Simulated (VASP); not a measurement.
Consider the following.

```yaml
crystal:
  lattice:
    - [3.78210, 0.00000, 0.00000]
    - [0.00000, 3.78210, 0.00000]
    - [0.00000, 0.00000, 3.78210]
  atoms:
    - { symbol: Cu, position: [0.00000, 0.50000, 0.50000] }
    - { symbol: Cu, position: [0.50000, 0.00000, 0.50000] }
    - { symbol: Cu, position: [0.50000, 0.50000, 0.00000] }
    - { symbol: Au, position: [0.00000, 0.00000, 0.00000] }
```

Calculation: SCAN meta-GGA, VASP's PBE PAW potentials (set 64) (plane waves; VASP 6.6.1). Run with 520 eV cut-off, 8×8×8 Γ-centred mesh, first-order Methfessel-Paxton smearing of 0.10 eV, potentials Cu Au.

Unless said otherwise, spin-orbit coupling is left out, though it shifts the bands of the heavy elements here.

**Question.** What does the run give for the energy per atom (σ→0), pressure, band gap (on the k-mesh) with the smallest direct gap where there is one?

**Answer.** 
```yaml
band gap (on the k-mesh): none (metal, semimetal or under 0.01 eV)
energy per atom (σ→0): -28.725 eV/atom
pressure: -9.01 GPa
```

The compound is Cu3Au in the L1_2 structure. This cell is one point of a volume scan, at 1.06 of the reference volume.
